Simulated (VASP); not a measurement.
An input for Quantum ESPRESSO's pw.x (written as the equivalent of a VASP run, and not itself run):

```
&CONTROL
  calculation = 'scf'
  pseudo_dir = './pseudo'
  outdir = './out'
  tprnfor = .true.
  tstress = .true.
/
&SYSTEM
  ibrav = 0
  nat = 3
  ntyp = 2
  ecutwfc = 86
  occupations = 'smearing'
  smearing = 'gaussian'
  degauss = 0.003675
  input_dft = 'pbe'
/
&ELECTRONS
  conv_thr = 7.3e-09
  electron_maxstep = 100
/
ATOMIC_SPECIES
  Zr 91.224 Zr.upf
  Se 78.971 Se.upf
CELL_PARAMETERS angstrom
     1.9013991   -3.3921196    0.0000000
     1.9013991    3.3921196    0.0000000
     0.0000000   -0.0000000    6.7256119
ATOMIC_POSITIONS crystal
  Zr   0.0000000  0.0000000  0.0000000
  Se   0.3333330  0.6666670  0.2350660
  Se   0.6666670  0.3333330  0.7649340
K_POINTS automatic
  8 8 4 0 0 0
```

Translate this input to VASP (INCAR, KPOINTS, POSCAR, choice of POTCAR).

Several could match; the one computed here: 
**KPOINTS**
```
kpoints
0
Gamma
8 8 4
```

File POSCAR:
```
ZrSe2
1
    1.9013990759    -3.3921196394     0.0000000000
    1.9013990759     3.3921196394     0.0000000000
    0.0000000000    -0.0000000000     6.7256119047
Zr Se
1 2
Direct
  0.0000000000   0.0000000000   0.0000000000
  0.3333330000   0.6666670000   0.2350660435
  0.6666670000   0.3333330000   0.7649339565
```

**INCAR**
```
SYSTEM  =  ZrSe2
PREC  =  Accurate; ENCUT  =  480; LREAL  =  .FALSE.
LASPH  =  .TRUE.
EDIFF  =  1E-7; NELM  =  100; ALGO  =  Normal
LMAXMIX  =  4
ISMEAR  =  0; SIGMA  =  0.05
GGA  =  PE
ISIF  =  2
LWAVE  =  .FALSE.; LCHARG  =  .FALSE.
```

POTCAR, in this order: Zr_sv Se (PBE.64 set). Program: vasp_std.

What does not carry over: the potentials are each code's own (VASP's PAW set, PseudoDojo norm-conserving files in pw.x), so ENCUT and ecutwfc are chosen apart and not converted; conv_thr bounds pw.x's estimated SCF error, while EDIFF bounds the energy change between steps.

The compound is ZrSe2 in the 1T layered structure. This cell was strained or had an atom moved on purpose.
